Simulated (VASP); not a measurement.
# TiI2 (Fm-3m) in VASP: a series of runs

TiI2 is run at these levels: PBEsol; tasks: single point, relaxation of cell and atoms.

Everything below comes from runs of VASP 6.6.1. Logs are shortened: lines on timing, memory, paths and dates and some standing lists are left out, and cuts for length are marked.

### Step 1. The cell of the first run

Symmetry: Fm-3m, No. 225, cubic system. Conventional cell: a = 6.972 Å, b = 6.972 Å, c = 6.972 Å, α = 90.00°, β = 90.00°, γ = 90.00°. Ti (site symmetry m-3m) has 8 I at 3.02 Å within 4.0 Å. I (site symmetry -43m) has 4 Ti at 3.02 Å and 6 I at 3.49 Å within 4.0 Å.

### Step 2. Single point, PBEsol

File INCAR:

```
ALGO = Normal
EDIFF = 1E-6
ENCUT = 500
GGA = PS
GGA_COMPAT = F
ISIF = 2
ISMEAR = -1
LASPH = T
LCHARG = F
LREAL = F
LWAVE = F
NBANDS = 20
NELM = 120
PREC = Accurate
SIGMA = 0.1
```

File KPOINTS:

```
k-points
0
Gamma
  5 5 5
```

File POSCAR:

```
TiI2
1.0
    0.0000000000      3.4859967144      3.4859967144
    3.4859967144      0.0000000000      3.4859967144
    3.4859967144      3.4859967144      0.0000000000
Ti I
1 2
Direct
    0.0000000000      0.0000000000      0.0000000000
    0.2500000000      0.2500000000      0.2500000000
    0.7500000000      0.7500000000      0.7500000000
```

Potentials or basis: VASP PAW PBE potentials, release 64 (Ti_sv, I).

Command:

```console
cat potpaw_PBE.64/Ti_sv/POTCAR potpaw_PBE.64/I/POTCAR > POTCAR
mpirun -np 1 vasp_std > vasp.out
```

OUTCAR:

```text
EDIFF = 1E-6
   ENCUT = 500
   GGA = PS
   ISIF = 2
   ISMEAR = -1
   LASPH = T
   LREAL = F
   NELM = 120
   PREC = Accurate

 ion  position               nearest neighbor table
   1  0.000  0.000  0.000-   3 3.02   3 3.02   3 3.02   2 3.02   3 3.02   2 3.02   2 3.02   2 3.02

   2  0.250  0.250  0.250-   1 3.02   1 3.02   1 3.02   1 3.02   3 3.49   3 3.49   3 3.49   3 3.49
                             3 3.49   3 3.49
   3  0.750  0.750  0.750-   1 3.02   1 3.02   1 3.02   1 3.02   2 3.49   2 3.49   2 3.49   2 3.49
                             2 3.49   2 3.49

  LATTYP: Found a face centered cubic cell.
 ALAT       =     6.9719934288

  Lattice vectors:

 A1 = (   0.0000000000,   3.4859967144,   3.4859967144)
 A2 = (   3.4859967144,   0.0000000000,   3.4859967144)
 A3 = (   3.4859967144,   3.4859967144,   0.0000000000)

Analysis of symmetry for initial positions (statically):
=====================================================================
 Subroutine PRICEL returns:
 Original cell was already a primitive cell.

 Routine SETGRP: Setting up the symmetry group for a
 face centered cubic supercell.

 Subroutine GETGRP returns: Found 48 space group operations
 (whereof 48 operations were pure point group operations)
 out of a pool of 48 trial point group operations.

The static configuration has the point symmetry O_h .

Analysis of symmetry for dynamics (positions and initial velocities):
=====================================================================
 Subroutine PRICEL returns:
 Original cell was already a primitive cell.

 Routine SETGRP: Setting up the symmetry group for a
 face centered cubic supercell.

 Subroutine GETGRP returns: Found 48 space group operations
 (whereof 48 operations were pure point group operations)
 out of a pool of 48 trial point group operations.

The dynamic configuration has the point symmetry O_h .

 Subroutine INISYM returns: Found 48 space group operations
 (whereof 48 operations are pure point group operations),
 and found     1 'primitive' translations

----------------------------------------------------------------------------------------

                                     Primitive cell

  volume of cell :      84.7249

  direct lattice vectors                    reciprocal lattice vectors
     0.000000000  3.485996714  3.485996714    -0.143431002  0.143431002  0.143431002
     3.485996714  0.000000000  3.485996714     0.143431002 -0.143431002  0.143431002
     3.485996714  3.485996714  0.000000000     0.143431002  0.143431002 -0.143431002

  length of vectors
     4.929943832  4.929943832  4.929943832     0.248429782  0.248429782  0.248429782

  position of ions in fractional coordinates (direct lattice)
     0.000000000  0.000000000  0.000000000
     0.250000000  0.250000000  0.250000000
     0.750000000  0.750000000  0.750000000

  ion indices of the primitive-cell ions
   primitive index   ion index
                 1           1
                 2           2
                 3           3

----------------------------------------------------------------------------------------

 KPOINTS: k-points

Automatic generation of k-mesh.
 Grid dimensions read from file:
 generate k-points for:    5    5    5

 Generating k-lattice:

  Cartesian coordinates                     Fractional coordinates (reciprocal lattice)
    -0.028686200  0.028686200  0.028686200     0.200000000  0.000000000  0.000000000
     0.028686200 -0.028686200  0.028686200     0.000000000  0.200000000  0.000000000
     0.028686200  0.028686200 -0.028686200     0.000000000  0.000000000  0.200000000

  Length of vectors
     0.049685956  0.049685956  0.049685956

  Shift w.r.t. Gamma in fractional coordinates (k-lattice)
     0.000000000  0.000000000  0.000000000

 Subroutine IBZKPT returns following result:
 ===========================================

 Found     10 irreducible k-points:

 Following reciprocal coordinates:
            Coordinates               Weight
  0.000000  0.000000  0.000000      1.000000
  0.200000  0.000000  0.000000      8.000000
  0.400000  0.000000  0.000000      8.000000
  0.200000  0.200000  0.000000      6.000000
  0.400000  0.200000  0.000000     24.000000
 -0.400000  0.200000  0.000000     24.000000
 -0.200000  0.200000  0.000000     12.000000
  0.400000  0.400000  0.000000      6.000000
 -0.400000  0.400000  0.000000     12.000000
 -0.400000  0.400000  0.200000     24.000000
   k-points           NKPTS =     10   k-points in BZ     NKDIM =     10   number of bands    NBANDS=     20
   number of dos      NEDOS =    301   number of ions     NIONS =      3
   total plane-waves  NPLWV =  46656
   dimension x,y,z NGX =    36 NGY =   36 NGZ =   36
   dimension x,y,z NGXF=    72 NGYF=   72 NGZF=   72
   ions per type =               1   2
   NGX,Y,Z   is equivalent  to a cutoff of  12.14, 12.14, 12.14 a.u.
   NGXF,Y,Z  is equivalent  to a cutoff of  24.28, 24.28, 24.28 a.u.
 SYSTEM =  unknown system
   PREC   = accura    normal or accurate (medium, high low for compatibility)
   ISTART =      0    job   : 0-new  1-cont  2-samecut
   ICHARG =      2    charge: 1-file 2-atom 10-const
   ISPIN  =      1    spin polarized calculation?
   LNONCOLLINEAR =      F non collinear calculations
   LSORBIT =      F    spin-orbit coupling
   LASPH  =      T    aspherical Exc in radial PAW
   ENCUT  =  500.0 eV  36.75 Ry    6.06 a.u.   8.99  8.99  8.99*2*pi/ulx,y,z
   NELM   =    120;   NELMIN=  2; NELMDL= -5     # of ELM steps
   EDIFF  = 0.1E-05   stopping-criterion for ELM
   LREAL  =      F    real-space projection
   EDIFFG = 0.1E-04   stopping-criterion for IOM
   NSW    =      0    number of steps for IOM
   IBRION =     -1    ionic relax: 0-MD 1-quasi-New 2-CG
   NFREE  =      0    steps in history (QN), initial steepest desc. (CG)
   ISIF   =      2    stress and relaxation
   ISYM   =      2    0-nonsym 1-usesym 2-fastsym
   POTIM  = 0.5000    time-step for ionic-motion
   TEBEG  =    0.0;   TEEND  =   0.0 temperature during run
   PSTRESS=    0.0 pullay stress
   NELECT =      26.0000    total number of electrons
   NUPDOWN=      -1.0000    fix difference up-down
   EMIN   =  10.00;   EMAX   =-10.00  energy-range for DOS
   EFERMI =   0.00;   METHOD = LEGACY
   ISMEAR =    -1;   SIGMA  =   0.10  broadening in eV -4-tet -1-fermi 0-gaus
   EFERMI_NEDOS =   21; number of points for ismear=-14 and -15
   IALGO  =     38    algorithm
   IMIX   =      4    mixing-type and parameters
     AMIX     =   0.40;   BMIX     =  1.00
     AMIX_MAG =   1.60;   BMIX_MAG =  1.00
  volume/ion in A,a.u.               =      28.24       190.58
  Fermi-wavevector in a.u.,A,eV,Ry     =   1.104237  2.086705 16.590120  1.219339
  Thomas-Fermi vector in A             =   2.240707
   LORBIT       =      0    0 simple, 1 ext, 2 COOP (PROOUT), +10 PAW based schemes
   GGA     = PS    functional components
   LHFCALC =     F    Hartree Fock is set to
   AEXX    =    0.0000 exact exchange contribution
   IVDW    =     0    specifies the selected vdW correction
   LEPSILON=     F    determine dielectric tensor
   LRPA    =     F    only Hartree local field effects (RPA)
 non-spin polarized calculation
  energy-cutoff  :      500.00
  volume of cell :       84.72
 maximum number of plane-waves:      2168
   NGX = 17   NGY = 17   NGZ = 17

 number of electron      25.9999996 magnetization

 Free energy of the ion-electron system (eV)
  ---------------------------------------------------
  ext. energy  EPLUGINS =         0.00000000
  ---------------------------------------------------
  free energy    TOTEN  =       -12.40182963 eV

  energy without entropy =      -12.17566975  energy(sigma->0) =      -12.28874969

 E-fermi :   7.3157     XC(G=0):  -9.7445

 val. band max:        7.3010863418   @ k =  -0.4000   0.2000   0.0000
 cond. band min:       7.3260382483   @ k =   0.4000   0.2000   0.0000
 fundamental gap:      0.0249519065
 Fermi energy:         7.3156771667

 k-point     1 :       0.0000    0.0000    0.0000
  band No.  band energies     occupation
      1     -50.1233      2.00000
      2     -26.5019      2.00000
      3     -26.5019      2.00000
      4     -26.5019      2.00000
      5      -8.0106      2.00000
      6      -5.4333      2.00000
[... 12 lines left out ...]
     19       9.6542      0.00000
     20       9.6542      0.00000

 k-point     2 :       0.2000    0.0000    0.0000
  band No.  band energies     occupation
      1     -50.1232      2.00000
      2     -26.5032      2.00000
      3     -26.5021      2.00000
      4     -26.5021      2.00000
      5      -7.7906      2.00000
      6      -5.7386      2.00000
[... 12 lines left out ...]
     19      10.5688      0.00000
     20      10.5688      0.00000

 k-point     3 :       0.4000    0.0000    0.0000
  band No.  band energies     occupation
      1     -50.1232      2.00000
      2     -26.5052      2.00000
      3     -26.5024      2.00000
      4     -26.5024      2.00000
      5      -7.2052      2.00000
      6      -6.4346      2.00000
[... 12 lines left out ...]
     19      12.1996      0.00000
     20      12.1997      0.00000

 k-point     4 :       0.2000    0.2000    0.0000
  band No.  band energies     occupation
      1     -50.1232      2.00000
      2     -26.5033      2.00000
      3     -26.5023      2.00000
      4     -26.5023      2.00000
      5      -7.7294      2.00000
      6      -5.7855      2.00000
[... 12 lines left out ...]
     19      10.6975      0.00000
     20      11.5072      0.00000

 k-point     5 :       0.4000    0.2000    0.0000
  band No.  band energies     occupation
      1     -50.1232      2.00000
      2     -26.5047      2.00000
      3     -26.5029      2.00000
      4     -26.5026      2.00000
      5      -7.3095      2.00000
      6      -6.2357      2.00000
[... 12 lines left out ...]
     19      11.9664      0.00000
     20      12.9933      0.00000

 k-point     6 :      -0.4000    0.2000    0.0000
  band No.  band energies     occupation
      1     -50.1231      2.00000
      2     -26.5051      2.00000
      3     -26.5034      2.00000
      4     -26.5026      2.00000
      5      -6.8749      2.00000
      6      -6.6966      2.00000
[... 12 lines left out ...]
     19      11.9261      0.00000
     20      12.6570      0.00000

 k-point     7 :      -0.2000    0.2000    0.0000
  band No.  band energies     occupation
      1     -50.1232      2.00000
      2     -26.5042      2.00000
      3     -26.5029      2.00000
      4     -26.5023      2.00000
      5      -7.4624      2.00000
      6      -6.1105      2.00000
[... 12 lines left out ...]
     19      11.1171      0.00000
     20      11.9035      0.00000

 k-point     8 :       0.4000    0.4000    0.0000
  band No.  band energies     occupation
      1     -50.1231      2.00000
      2     -26.5054      2.00000
      3     -26.5030      2.00000
      4     -26.5030      2.00000
      5      -7.1757      2.00000
      6      -6.2478      2.00000
[... 12 lines left out ...]
     19      11.6781      0.00000
     20      12.6932      0.00000

 k-point     9 :      -0.4000    0.4000    0.0000
  band No.  band energies     occupation
      1     -50.1231      2.00000
      2     -26.5053      2.00000
      3     -26.5037      2.00000
      4     -26.5030      2.00000
      5      -6.9420      2.00000
      6      -6.4913      2.00000
[... 12 lines left out ...]
     19      12.5785      0.00000
     20      13.0417      0.00000

 k-point    10 :      -0.4000    0.4000    0.2000
  band No.  band energies     occupation
      1     -50.1231      2.00000
      2     -26.5049      2.00000
      3     -26.5039      2.00000
      4     -26.5029      2.00000
      5      -6.9411      2.00000
      6      -6.5431      2.00000
[... 12 lines left out ...]
     19      11.6768      0.00000
     20      12.8193      0.00000

------------------------ aborting loop because EDIFF is reached ----------------------------------------

  FORCE on cell =-STRESS in cart. coord.  units (eV):
  Direction    XX          YY          ZZ          XY          YZ          ZX
  --------------------------------------------------------------------------------------
  -------------------------------------------------------------------------------------
  Total        0.0346522      0.0346522      0.0346522     -0.0000000     -0.0000000      0.0000000
  in kB        0.6552855      0.6552855      0.6552855     -0.0000000     -0.0000000      0.0000000
  external PRESSURE =       0.6552855 kB  Pullay stress =       0.0000000 kB

 VOLUME and BASIS-vectors are now :
 -----------------------------------------------------------------------------
  energy-cutoff  :      500.00
  volume of cell :       84.72
      direct lattice vectors                 reciprocal lattice vectors
     0.000000000  3.485996714  3.485996714    -0.143431002  0.143431002  0.143431002
     3.485996714  0.000000000  3.485996714     0.143431002 -0.143431002  0.143431002
     3.485996714  3.485996714  0.000000000     0.143431002  0.143431002 -0.143431002

 POSITION                                       TOTAL-FORCE (eV/Angst)
 -----------------------------------------------------------------------------------
      0.00000      0.00000      0.00000        -0.000000     -0.000000     -0.000000
      1.74300      1.74300      1.74300         0.000000      0.000000      0.000000
      5.22900      5.22900      5.22900        -0.000000     -0.000000     -0.000000
 -----------------------------------------------------------------------------------
    total drift:                               -0.000000      0.000000      0.000000

  FREE ENERGIE OF THE ION-ELECTRON SYSTEM (eV)
  ---------------------------------------------------
  free  energy   TOTEN  =       -12.4018296288 eV

  energy  without entropy=      -12.1756697540  energy(sigma->0) =      -12.28874969
```

Wall time 16 s (1 thread of Intel Xeon Platinum 8488C (Sapphire Rapids), shared host); peak memory 0.21 GiB.

Results:

* Free energy: -12.4018 eV
* Pressure: 0.1 GPa
* Band gap on the k mesh: zero (bands 13 and 14 overlap by 0.29 eV)

Caveat: the PAW data sets were made with another functional, which shifts forces and pressure a little; spin-orbit coupling is left out, which moves the levels of the heavy elements; semilocal functionals often make such compounds metallic where correlation or magnetic order opens a gap, which also shifts bond lengths.

### Step 3. Relaxation of cell and atoms, PBEsol

This run uses another cell than the first one, of 28.46 Å³/atom.

File INCAR:

```
PREC = Accurate ; ENCUT = 500
EDIFF = 1E-7 ; ISMEAR = -1
SIGMA = 0.1 ; LREAL = False
LASPH = True ; NELM = 120
ALGO = Normal ; ISIF = 3
LWAVE = False ; LCHARG = False
GGA = PS ; IBRION = 2
NSW = 80 ; EDIFFG = -0.02
GGA_COMPAT = False ; NELMIN = 4
```

File KPOINTS:

```
Automatic mesh
0
Gamma
  5 5 5
```

File POSCAR:

```
TiI2
1.0
    0.0000000000      3.4950000000      3.4950000000
    3.4950000000      0.0000000000      3.4950000000
    3.4950000000      3.4950000000      0.0000000000
Ti I
1 2
Direct
    0.0000000000      0.0000000000      0.0000000000
    0.2500000000      0.2500000000      0.2500000000
    0.7500000000      0.7500000000      0.7500000000
```

Potentials or basis: VASP PAW PBE potentials, release 64 (Ti_sv, I).

Command:

```console
cat potpaw_PBE.64/Ti_sv/POTCAR potpaw_PBE.64/I/POTCAR > POTCAR
mpirun -np 1 vasp_std > vasp.out
```

Run time: 25 s. Hardware: 1 thread of Intel Xeon Platinum 8488C (Sapphire Rapids), shared host; peak memory 0.21 GiB.

It converged, with:

```
Free energy                           : -12.4020 eV
Relaxed volume                        : 28.24 Å³/atom
Relaxed cell                          : a = 4.930 Å, b = 4.930 Å, c = 4.930 Å, α = 60.00°, β = 60.00°, γ = 60.00°
Space group after relaxing (to 0.1 Å) : Fm-3m (No. 225)
Energy gained by relaxing             : 0.2 meV/atom
Ionic steps                           : 2
Pressure after relaxing               : 0.1 GPa
Band gap on the k mesh                : zero (bands 13 and 14 overlap by 0.29 eV)
```

Step by step:
```
step  energy change (eV)  largest force (eV/Å)  pressure (GPa)  volume (Å³)
   1              0.0000                0.0000           -0.30        85.38
   2             -0.0005                0.0000            0.06        84.72
```

Final structure:
```cif
data_structure
_symmetry_space_group_name_H-M 'P 1'
_symmetry_Int_Tables_number 1
_cell_length_a 4.9298
_cell_length_b 4.9298
_cell_length_c 4.9298
_cell_angle_alpha 60.000
_cell_angle_beta 60.000
_cell_angle_gamma 60.000
_cell_volume 84.72
loop_
_atom_site_label
_atom_site_type_symbol
_atom_site_fract_x
_atom_site_fract_y
_atom_site_fract_z
_atom_site_occupancy
Ti1 Ti 0.00000 0.00000 0.00000 1
I1 I 0.25000 0.25000 0.25000 1
I2 I 0.75000 0.75000 0.75000 1
```

Levels at points of the mesh, in eV from the Fermi level:
```csv
k point,band 9,band 10,band 11,band 12,band 13,band 14,band 15,band 16,band 17
"(0.00, 0.00, 0.00)",-5.46,-2.25,-2.25,-2.25,-0.28,-0.28,1.70,1.70,1.70
```

Caveat: the PAW data sets were made with another functional, which shifts forces and pressure a little; spin-orbit coupling is left out, which moves the levels of the heavy elements; semilocal functionals often make such compounds metallic where correlation or magnetic order opens a gap, which also shifts bond lengths.

The gap in the log of VASP goes by the Fermi energy; the results here count the filled bands.